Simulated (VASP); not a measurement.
# Driving VASP from ASE on Nb2InC, part 2 of 4

Do ASE scripts that read Nb2InC from different structure formats give one answer, and do several routes find one equilibrium volume? All runs use r2SCAN. Left out of this account: 1 further run (fields: a reference on another mesh). The start is a computed cell from the Materials Project.

VASP 6.6.1; r2SCAN; plane waves and PAW (Nb_sv, In_d, C).

So far. Step 2 (Total energy, forces and stress (r2SCAN, through ASE)): The pressure is -2.36 GPa and the largest force 0.295 eV/Å, so the cell is not at a minimum at these settings.

### 3. Self-consistent run (r2SCAN, through ASE)

The single point through ASE, with the structure read from a CIF with its space group. The mesh changes to 8×8×2, so this is no clean test of the format.

run.py

```python
import numpy as np
from ase.calculators.vasp import Vasp
from ase.io import read
from ase.dft.bandgap import bandgap

atoms = read('Nb2InC.cif')

calc = Vasp(
    xc='r2scan',
    pp='PBE',
    prec='Accurate',
    encut=520,
    ediff=1e-06,
    nelm=100,
    ismear=-1,
    sigma=0.05,
    lreal=False,
    algo='Normal',
    lasph=True,
    nbands=53,
    lorbit=11,
    lwave=False,
    lcharg=False,
    kpar=8,
    isif=2,
    pp_version='64',
    setups={'Nb': '_sv', 'In': '_d', 'C': ''},
    kpts=(8, 8, 2),
    gamma=True,
    txt='vasp.out',
)
atoms.calc = calc

print("energy (eV):", round(atoms.get_potential_energy(), 6))
print("Fermi level (eV):", round(calc.get_fermi_level(), 4))
print("forces (eV/A):")
print(np.round(atoms.get_forces(), 4))
print("stress (GPa, Voigt, tension positive):", np.round(atoms.get_stress() * 160.21766, 3))
gap, p1, p2 = bandgap(calc, direct=False)
print("gap on the mesh (eV):", round(gap, 4))
```

Nb2InC.cif

```cif
data_Nb2InC
_cell_length_a 3.19376017
_cell_length_b 3.19376017
_cell_length_c 14.45404753
_cell_angle_alpha 90.00000000
_cell_angle_beta 90.00000000
_cell_angle_gamma 120.00000000
_space_group_name_H-M_alt 'P6_3/mmc'
_space_group_name_Hall '-P 6c 2c'
_space_group_IT_number 194
loop_
_space_group_symop_operation_xyz
'x,y,z'
'-x,-y,-z'
'x-y,x,z+1/2'
'-x+y,-x,-z+1/2'
'-y,x-y,z'
'y,-x+y,-z'
'-x,-y,z+1/2'
'x,y,-z+1/2'
'-x+y,-x,z'
'x-y,x,-z'
'y,-x+y,z+1/2'
'-y,x-y,-z+1/2'
'-y,-x,-z+1/2'
'y,x,z+1/2'
'-x,-x+y,-z'
'x,x-y,z'
'-x+y,y,-z+1/2'
'x-y,-y,z+1/2'
'y,x,-z'
'-y,-x,z'
'x,x-y,-z+1/2'
'-x,-x+y,z+1/2'
'x-y,-y,-z'
'-x+y,y,z'
loop_
_atom_site_label
_atom_site_type_symbol
_atom_site_symmetry_multiplicity
_atom_site_Wyckoff_symbol
_atom_site_fract_x
_atom_site_fract_y
_atom_site_fract_z
_atom_site_occupancy
Nb1 Nb 4 f 0.6666666667 0.3333333333 0.9166927100 1
In1 In 2 d 0.6666666667 0.3333333333 0.2500000000 1
C1 C 2 a 0.0000000000 0.0000000000 0.0000000000 1
```

The projector-augmented-wave data sets are Nb_sv, In_d and C (PBE family, release 64).

Run with:

```
> export ASE_VASP_COMMAND="mpirun -np 8 vasp_std"
> python run.py
```

What it wrote:

```text
energy (eV): -168.629432
Fermi level (eV): 10.9448
forces (eV/A):
[[-0.     0.     0.519]
 [ 0.    -0.    -0.519]
 [ 0.    -0.     0.519]
 [-0.     0.    -0.519]
 [ 0.    -0.     0.   ]
 [-0.    -0.     0.   ]
 [ 0.    -0.     0.   ]
 [ 0.    -0.     0.   ]]
stress (GPa, Voigt, tension positive): [ 2.397  2.397  2.396 -0.    -0.     0.   ]
gap on the mesh (eV): 0.0
```

The job ended after 39 s (8 MPI ranks of Intel Xeon 6975P-C (Granite Rapids), shared host; peak memory 2.7 GiB).

The INCAR that ASE wrote:

```
ENCUT = 520.000000
SIGMA = 0.050000
EDIFF = 1.00e-06
ALGO = Normal
METAGGA = R2SCAN
PREC = Accurate
ISIF = 2
ISMEAR = -1
KPAR = 8
LORBIT = 11
NBANDS = 53
NELM = 100
LASPH = .TRUE.
LCHARG = .FALSE.
LWAVE = .FALSE.
LREAL = .FALSE.
```

ASE turned this into the KPOINTS:

```
KPOINTS created by Atomic Simulation Environment
0
Gamma
8 8 2
0 0 0
```

VASP's own log, vasp.out:

```text
[banner, memory and clock lines left out]
running    8 mpi-ranks, on    1 nodes
 distrk:  each k-point on    1 cores,    8 groups
 distr:  one band on    1 cores,    1 groups

 POSCAR found type information on POSCAR NbInC
 POSCAR found :  3 types and       8 ions
 [... a notice as in an earlier step ...]

 [... a notice as in an earlier step ...]

 LDA part: xc-table for (None), standard interpolation
 POSCAR, INCAR and KPOINTS ok, starting setup
 FFT: planning ... GRIDC
 FFT: planning ... GRID_SOFT
 FFT: planning ... GRID
 WAVECAR not read
 entering main loop
       N       E                     dE             d eps       ncg     rms          rms(c)
DAV:   1     0.122406243500E+04    0.12241E+04   -0.43367E+04  2125   0.209E+03
DAV:   2     0.511243828910E+01   -0.12189E+04   -0.11886E+04  2144   0.720E+02
DAV:   3    -0.184923250340E+03   -0.19004E+03   -0.18402E+03  2958   0.265E+02
DAV:   4    -0.205915488674E+03   -0.20992E+02   -0.20607E+02  3608   0.819E+01
DAV:   5    -0.207284669386E+03   -0.13692E+01   -0.13618E+01  4000   0.172E+01    0.252E+01
DAV:   6    -0.168002904969E+03    0.39282E+02   -0.48341E+01  3216   0.464E+01    0.965E+00
DAV:   7    -0.168566142141E+03   -0.56324E+00   -0.34649E+00  2928   0.987E+00    0.312E+00
DAV:   8    -0.168605911869E+03   -0.39770E-01   -0.26493E-01  3504   0.247E+00    0.196E+00
DAV:   9    -0.168635451910E+03   -0.29540E-01   -0.64487E-02  3104   0.147E+00    0.439E-01
DAV:  10    -0.168639030899E+03   -0.35790E-02   -0.16888E-02  3904   0.603E-01    0.293E-01
DAV:  11    -0.168639367070E+03   -0.33617E-03   -0.12113E-03  3216   0.195E-01    0.156E-01
DAV:  12    -0.168639459509E+03   -0.92439E-04   -0.32607E-04  2928   0.111E-01    0.233E-02
DAV:  13    -0.168639451796E+03    0.77127E-05   -0.44097E-05  3216   0.426E-02    0.295E-02
DAV:  14    -0.168639452712E+03   -0.91618E-06   -0.29719E-06  2176   0.106E-02
   1 F= -.16863945E+03 E0= -.16862943E+03  d E =-.200416E-01
```

Parts of OUTCAR (step 3):

```text
  LATTYP: Found a hexagonal cell.
 ALAT       =     3.1937601700
 C/A-ratio  =     4.5257147565

 Found     20 irreducible k-points:

   k-points           NKPTS =     20   k-points in BZ     NKDIM =     20   number of bands    NBANDS=     53

   NELECT =      86.0000    total number of electrons

 E-fermi :  10.9448

 k-point     1 :       0.0000    0.0000    0.0000
  band No.  band energies     occupation
    ...
     40      10.0652      2.00000
     41      10.4190      1.99995
     42      10.4190      1.99995
     43      10.4287      1.99993
     44      10.4287      1.99993
     45      11.8049      0.00000
     46      11.8049      0.00000
     47      11.9222      0.00000
     48      11.9222      0.00000
     49      13.0268      0.00000
    ...

 k-point     2 :       0.1250   -0.0000    0.0000
  band No.  band energies     occupation
    ...
     40       9.8299      2.00000
     41       9.9671      2.00000
     42      10.2690      2.00000
     43      10.6925      1.98723
     44      10.7148      1.98010
     45      11.1077      0.07407
     46      11.6058      0.00000
     47      11.6810      0.00000
     48      11.8498      0.00000
     49      13.0571      0.00000
    ...

  Total       -1.9103306     -1.9103306     -1.9097980     -0.0000000      0.0000000      0.0000000
  in kB      -23.9714550    -23.9714550    -23.9647716     -0.0000000      0.0000000      0.0000000
  external PRESSURE =     -23.9692272 kB  Pullay stress =       0.0000000 kB

 POSITION                                       TOTAL-FORCE (eV/Angst)
 -----------------------------------------------------------------------------------
      1.59688      0.92196     13.24992        -0.000000      0.000000      0.518992
     -0.00000      1.84392      1.20413         0.000000     -0.000000     -0.518992
      0.00000      1.84392      6.02290         0.000000     -0.000000      0.518992
      1.59688      0.92196      8.43115        -0.000000      0.000000     -0.518992
      1.59688      0.92196      3.61351         0.000000     -0.000000      0.000000
     -0.00000      1.84392     10.84054        -0.000000     -0.000000      0.000000
      0.00000      0.00000      0.00000         0.000000     -0.000000      0.000000
      0.00000      0.00000      7.22702         0.000000     -0.000000      0.000000
 -----------------------------------------------------------------------------------
    total drift:                                0.000000     -0.000000      0.000000

  FREE ENERGIE OF THE ION-ELECTRON SYSTEM (eV)
  ---------------------------------------------------
  free  energy   TOTEN  =      -168.6394527122 eV

  energy  without entropy=     -168.6194111612  energy(sigma->0) =     -168.62943194

 total charge
# of ion       s       p       d       tot
------------------------------------------
    1        2.159   6.039   2.413  10.611
    2        2.159   6.039   2.413  10.611
    3        2.159   6.039   2.413  10.611
    4        2.159   6.039   2.413  10.611
    5        0.886   0.845   9.861  11.592
    6        0.886   0.845   9.861  11.592
    7        0.900   1.519   0.000   2.419
    8        0.900   1.519   0.000   2.419
--------------------------------------------------
tot         12.207  28.884  29.374  70.466

[... 5 parts as in an earlier step ...]

[... 7 further parts left out ...]
```

The k-mesh is coarse for a metal.

Numbers from this step:

| Item | Value |
| --- | --- |
| SCF cycles | 14 |
| irreducible k-points | 20 |
| free energy (TOTEN) | -168.6395 eV |
| energy at zero smearing | -168.6294 eV |
| Fermi energy | 10.94 eV |
| pressure | -2.397 GPa |

Force by atom:

| atom | x (eV/Å) | y (eV/Å) | z (eV/Å) | size |
| --- | --- | --- | --- | --- |
| Nb1 | 0.000 | 0.000 | 0.519 | 0.519 |
| Nb2 | 0.000 | 0.000 | -0.519 | 0.519 |
| Nb3 | 0.000 | 0.000 | 0.519 | 0.519 |
| Nb4 | 0.000 | 0.000 | -0.519 | 0.519 |
| In5 | 0.000 | 0.000 | 0.000 | 0.000 |
| In6 | 0.000 | 0.000 | 0.000 | 0.000 |
| C7 | 0.000 | 0.000 | 0.000 | 0.000 |
| C8 | 0.000 | 0.000 | 0.000 | 0.000 |

The energy lies -2.65 meV an atom from the first script, on another mesh.

### 4. Relaxing cell and atoms (r2SCAN, through ASE)

The start need not lie at this functional's minimum. ISIF = 3 frees volume, shape and positions, and EDIFFG sets the threshold on forces and stress at which the search stops.

run.py

```python
import numpy as np
from ase.calculators.vasp import Vasp
from ase import Atoms

atoms = Atoms(['Nb', 'Nb', 'Nb', 'Nb', 'In', 'In', 'C', 'C'],
              cell=[[3.19376017, 0.0, 0.0], [-1.59688008, 2.76587744, 0.0], [0.0, 0.0, 14.45404753]],
              scaled_positions=[[0.66666667, 0.33333333, 0.91669271], [0.33333333, 0.66666667, 0.08330729], [0.33333333, 0.66666667, 0.41669271], [0.66666667, 0.33333333, 0.58330729], [0.66666667, 0.33333333, 0.25], [0.33333333, 0.66666667, 0.75], [0.0, 0.0, 0.0], [0.0, 0.0, 0.5]],
              pbc=True)

calc = Vasp(
    xc='r2scan',
    pp='PBE',
    prec='Accurate',
    encut=520,
    ediff=1e-06,
    nelm=100,
    ismear=-1,
    sigma=0.05,
    lreal=False,
    algo='Normal',
    lasph=True,
    nbands=53,
    lorbit=11,
    lwave=False,
    lcharg=False,
    kpar=8,
    ibrion=2,
    nsw=60,
    isif=3,
    ediffg=-0.01,
    pp_version='64',
    setups={'Nb': '_sv', 'In': '_d', 'C': ''},
    kpts=(11, 11, 2),
    gamma=True,
    txt='vasp.out',
)
atoms.calc = calc

print("energy (eV):", round(atoms.get_potential_energy(), 6))
print("Fermi level (eV):", round(calc.get_fermi_level(), 4))
print("forces (eV/A):")
print(np.round(atoms.get_forces(), 4))
print("stress (GPa, Voigt, tension positive):", np.round(atoms.get_stress() * 160.21766, 3))
print("cell (A, degrees):", np.round(atoms.cell.cellpar(), 4))
print("volume (A^3):", round(atoms.get_volume(), 4))
print("positions:")
print(np.round(atoms.get_scaled_positions(), 5))
```

What it wrote:

```text
energy (eV): -168.622411
Fermi level (eV): 11.031
forces (eV/A):
[[ 0.     -0.     -0.0027]
 [-0.      0.      0.0027]
 [ 0.      0.     -0.0027]
 [ 0.     -0.      0.0027]
 [ 0.     -0.      0.    ]
 [-0.     -0.      0.    ]
 [ 0.     -0.      0.    ]
 [ 0.     -0.      0.    ]]
stress (GPa, Voigt, tension positive): [ 0.016  0.016  0.018 -0.     0.     0.   ]
cell (A, degrees): [  3.1798   3.1798  14.4411  90.      90.     120.    ]
volume (A^3): 126.4544
positions:
[[0.66667 0.33333 0.9173 ]
 [0.33333 0.66667 0.0827 ]
 [0.33333 0.66667 0.4173 ]
 [0.66667 0.33333 0.5827 ]
 [0.66667 0.33333 0.25   ]
 [0.33333 0.66667 0.75   ]
 [0.      0.      0.     ]
 [0.      0.      0.5    ]]
```

Run time: 3.5 min. Hardware: 8 MPI ranks; peak memory 3.3 GiB; 27 min of CPU time.

The INCAR that ASE wrote:

```
ENCUT = 520.000000
SIGMA = 0.050000
EDIFF = 1.00e-06
EDIFFG = -1.00e-02
ALGO = Normal
METAGGA = R2SCAN
PREC = Accurate
IBRION = 2
ISIF = 3
ISMEAR = -1
KPAR = 8
LORBIT = 11
NBANDS = 53
NELM = 100
NSW = 60
LASPH = .TRUE.
LCHARG = .FALSE.
LWAVE = .FALSE.
LREAL = .FALSE.
```

ASE turned this into the KPOINTS:

```
KPOINTS created by Atomic Simulation Environment
0
Gamma
11 11 2
0 0 0
```

vasp.out:

```text
[... set-up lines as in an earlier step ...]
 entering main loop
       N       E                     dE             d eps       ncg     rms          rms(c)
DAV:   1     0.122871915378E+04    0.12287E+04   -0.43297E+04  3392   0.209E+03
DAV:   2     0.135864269451E+02   -0.12151E+04   -0.11853E+04  3400   0.722E+02
DAV:   3    -0.183419369174E+03   -0.19701E+03   -0.19066E+03  4681   0.270E+02
DAV:   4    -0.205655592396E+03   -0.22236E+02   -0.21825E+02  5680   0.847E+01
DAV:   5    -0.207258058626E+03   -0.16025E+01   -0.15924E+01  6448   0.184E+01    0.252E+01
DAV:   6    -0.167992223042E+03    0.39266E+02   -0.48247E+01  5136   0.464E+01    0.977E+00
DAV:   7    -0.168547031348E+03   -0.55481E+00   -0.34665E+00  4688   0.994E+00    0.308E+00
DAV:   8    -0.168588636288E+03   -0.41605E-01   -0.28545E-01  5632   0.251E+00    0.199E+00
DAV:   9    -0.168618028645E+03   -0.29392E-01   -0.59519E-02  4984   0.147E+00    0.484E-01
DAV:  10    -0.168622212548E+03   -0.41839E-02   -0.14178E-02  6096   0.564E-01    0.312E-01
DAV:  11    -0.168622738410E+03   -0.52586E-03   -0.13803E-03  5136   0.218E-01    0.118E-01
DAV:  12    -0.168622760554E+03   -0.22145E-04   -0.28233E-04  5488   0.873E-02    0.167E-02
DAV:  13    -0.168622760370E+03    0.18404E-06   -0.20290E-05  4424   0.231E-02    0.195E-02
DAV:  14    -0.168622759267E+03    0.11038E-05   -0.40341E-06  3720   0.113E-02    0.510E-03
DAV:  15    -0.168622758447E+03    0.81991E-06   -0.67507E-07  2776   0.721E-03
   1 F= -.16862276E+03 E0= -.16860824E+03  d E =-.168623E+03
 curvature:   0.00 expect dE= 0.000E+00 dE for cont linesearch  0.000E+00
 trial: gam= 0.00000 g(F)=  0.168E-01 g(S)=  0.647E-01 ort = 0.000E+00 (trialstep = 0.100E+01)
 search vector abs. value=  0.814E-01
 bond charge predicted
       N       E                     dE             d eps       ncg     rms          rms(c)
DAV:   1    -0.169286230692E+03   -0.66347E+00   -0.31877E+01  4064   0.520E+01    0.667E+00
DAV:   2    -0.168708250408E+03    0.57798E+00   -0.33459E+00  5062   0.165E+01    0.271E+00
DAV:   3    -0.168575322581E+03    0.13293E+00   -0.49527E-01  5680   0.538E+00    0.119E+00
DAV:   4    -0.168575289789E+03    0.32793E-04   -0.77483E-02  5792   0.115E+00    0.520E-01
DAV:   5    -0.168578649425E+03   -0.33596E-02   -0.25783E-02  5712   0.909E-01    0.381E-01
DAV:   6    -0.168581057507E+03   -0.24081E-02   -0.56994E-03  6320   0.305E-01    0.180E-01
DAV:   7    -0.168581913884E+03   -0.85638E-03   -0.20047E-03  5776   0.228E-01    0.373E-02
DAV:   8    -0.168581936946E+03   -0.23061E-04   -0.21596E-04  5664   0.770E-02    0.135E-02
DAV:   9    -0.168581941157E+03   -0.42111E-05   -0.24226E-05  4840   0.223E-02    0.146E-02
DAV:  10    -0.168581937066E+03    0.40905E-05   -0.24205E-06  3096   0.113E-02    0.607E-03
DAV:  11    -0.168581935592E+03    0.14739E-05   -0.14830E-06  2584   0.798E-03    0.270E-03
DAV:  12    -0.168581935402E+03    0.19004E-06   -0.33203E-07  2320   0.496E-03
   2 F= -.16858194E+03 E0= -.16856662E+03  d E =0.408230E-01
[...]
3 F= -.16863668E+03 E0= -.16862183E+03  d E =-.139234E-01
[...]
4 F= -.16863755E+03 E0= -.16862245E+03  d E =-.870670E-03
[...]
5 F= -.16863742E+03 E0= -.16862212E+03  d E =-.739831E-03
 curvature:   0.51 expect dE= 0.144E-03 dE for cont linesearch  0.142E-03
 ZBRENT: interpolating
 opt :   1.1475  next Energy=  -168.637614 (dE=-0.932E-03)
 bond charge predicted
       N       E                     dE             d eps       ncg     rms          rms(c)
DAV:   1    -0.168637500311E+03   -0.78723E-04   -0.73283E-02  3936   0.202E+00    0.178E-01
DAV:   2    -0.168637669273E+03   -0.16896E-03   -0.77928E-03  4448   0.624E-01    0.787E-02
DAV:   3    -0.168637594018E+03    0.75254E-04   -0.46614E-04  4952   0.161E-01    0.391E-02
DAV:   4    -0.168637584010E+03    0.10009E-04   -0.88214E-05  5840   0.562E-02    0.138E-02
DAV:   5    -0.168637587285E+03   -0.32750E-05   -0.13967E-05  5288   0.202E-02    0.106E-02
DAV:   6    -0.168637590206E+03   -0.29211E-05   -0.17249E-06  2731   0.802E-03    0.390E-03
DAV:   7    -0.168637591609E+03   -0.14032E-05   -0.81628E-07  2392   0.773E-03    0.128E-03
DAV:   8    -0.168637591681E+03   -0.71655E-07   -0.47581E-07  2261   0.607E-03
   6 F= -.16863759E+03 E0= -.16862241E+03  d E =-.909790E-03
 curvature:  -0.22 expect dE=-0.102E-05 dE for cont linesearch -0.482E-06
 trial: gam= 0.00000 g(F)=  0.137E-05 g(S)=  0.326E-05 ort =-0.614E-04 (trialstep = 0.924E+00)
 search vector abs. value=  0.463E-05
 reached required accuracy - stopping structural energy minimisation
```

From OUTCAR (step 4):

```text
 Found     32 irreducible k-points:

   NELECT =      86.0000    total number of electrons

 E-fermi :  11.0310

 k-point     1 :       0.0000    0.0000    0.0000
  band No.  band energies     occupation
    ...
     40      10.1964      2.00000
     41      10.5183      1.99993
     42      10.5183      1.99993
     43      10.5264      1.99992
     44      10.5264      1.99992
     45      11.9511      0.00000
     46      11.9511      0.00000
     47      12.0649      0.00000
     48      12.0649      0.00000
     49      13.2088      0.00000
    ...

 k-point     2 :       0.0909    0.0000    0.0000
  band No.  band energies     occupation
    ...
     40      10.1664      2.00000
     41      10.2009      2.00000
     42      10.3229      2.00000
     43      10.6713      1.99850
     44      10.6841      1.99806
     45      11.5043      0.00015
     46      11.8230      0.00000
     47      11.8524      0.00000
     48      11.9976      0.00000
     49      13.2373      0.00000
    ...

  Total       -0.0129256     -0.0129256     -0.0143923     -0.0000000      0.0000000     -0.0000000
  in kB       -0.1637670     -0.1637670     -0.1823503     -0.0000000      0.0000000     -0.0000000
  external PRESSURE =      -0.1699614 kB  Pullay stress =       0.0000000 kB

  energy-cutoff  :      520.00
  volume of cell :      126.45
      direct lattice vectors                 reciprocal lattice vectors
     3.179813560 -0.000000000  0.000000000     0.314483847  0.181567333  0.000000000
    -1.589906775  2.753799321 -0.000000000     0.000000000  0.363134667  0.000000000
    -0.000000000 -0.000000000 14.441089608    -0.000000000  0.000000000  0.069246852

 POSITION                                       TOTAL-FORCE (eV/Angst)
 -----------------------------------------------------------------------------------
      1.58991      0.91793     13.24678         0.000000     -0.000000     -0.002664
     -0.00000      1.83587      1.19431        -0.000000      0.000000      0.002664
     -0.00000      1.83587      6.02623         0.000000      0.000000     -0.002664
      1.58991      0.91793      8.41486         0.000000     -0.000000      0.002664
      1.58991      0.91793      3.61027         0.000000     -0.000000      0.000000
     -0.00000      1.83587     10.83082        -0.000000     -0.000000      0.000000
      0.00000      0.00000      0.00000         0.000000     -0.000000      0.000000
     -0.00000     -0.00000      7.22054         0.000000     -0.000000      0.000000
 -----------------------------------------------------------------------------------
    total drift:                               -0.000024      0.000014     -0.000001

  FREE ENERGIE OF THE ION-ELECTRON SYSTEM (eV)
  ---------------------------------------------------
  free  energy   TOTEN  =      -168.6375916807 eV

  energy  without entropy=     -168.6072309324  energy(sigma->0) =     -168.62241131

 reached required accuracy - stopping structural energy minimisation

 total charge
# of ion       s       p       d       tot
------------------------------------------
    1        2.161   6.042   2.427  10.630
    2        2.161   6.042   2.427  10.630
    3        2.161   6.042   2.427  10.630
    4        2.161   6.042   2.427  10.630
    5        0.884   0.850   9.862  11.596
    6        0.884   0.850   9.862  11.596
    7        0.903   1.532   0.000   2.434
    8        0.903   1.532   0.000   2.434
--------------------------------------------------
tot         12.219  28.932  29.431  70.582

[... 6 parts as in an earlier step ...]

[... 7 further parts left out ...]
```

The run keeps the 24 symmetry operations of its start, so it cannot find a distortion of lower symmetry.

Relaxation path:

| step | energy less that of the first step (eV) | largest force (eV/Å) | pressure (GPa) | volume (Å³) |
| --- | --- | --- | --- | --- |
| 1 | 0.0000 | 0.2947 | -2.36 | 127.68 |
| 2 | 0.0408 | 0.4202 | 5.48 | 123.39 |
| 3 | -0.0139 | 0.0673 | 0.16 | 126.22 |
| 4 | -0.0148 | 0.0131 | 0.06 | 126.40 |
| 5 | -0.0147 | 0.0288 | -0.06 | 126.55 |
| 6 | -0.0148 | 0.0027 | -0.02 | 126.45 |

| conventional cell, symmetrised | before | after | change |
| --- | --- | --- | --- |
| a (Å) | 3.194 | 3.180 | -0.4 % |
| b (Å) | 3.194 | 3.180 | -0.4 % |
| c (Å) | 14.454 | 14.441 | -0.1 % |
| volume (Å³/atom) | 15.96 | 15.81 | -1.0 % |

The relaxed structure:

```
Nb In C
1.0
     3.17981    0.00000    0.00000
    -1.58991    2.75380    0.00000
     0.00000    0.00000   14.44109
Nb In C
4 2 2
Direct
  0.66667 0.33333 0.91730
  0.33333 0.66667 0.08270
  0.33333 0.66667 0.41730
  0.66667 0.33333 0.58270
  0.66667 0.33333 0.25000
  0.33333 0.66667 0.75000
  0.00000 0.00000 0.00000
  0.00000 0.00000 0.50000
```

Numbers from this step:

| Property | Result |
| --- | --- |
| irreducible k-points | 32 |
| free energy (TOTEN) | -168.6376 eV |
| energy at zero smearing | -168.6224 eV |
| Fermi energy | 11.03 eV |
| pressure | -0.01700 GPa |
| SCF cycles over all ionic steps | 58 |

It ends with a largest force of 0.003 eV/Å and a pressure of -0.02 GPa.

(Continued in part 3 of 4.)

[Lines on the potential files, build, host, timing and source positions are cut from VASP's logs without a mark.]

[Logs are printed without paths, hosts, clocks, repeated set-up lines and the standing remarks that a program may print on its own settings, such as how far it seeks lower states.]

[Hosts, paths, dates, database ids (printed as entryN), source tags and the programs' standing remarks are cut or masked in the printed files.]

[A measured line is paired with the nearest computed mode of its activity, which favours agreement.]

[In band tables of VASP the shares of atoms and orbitals are scaled to a sum of 1 inside the atoms' spheres.]
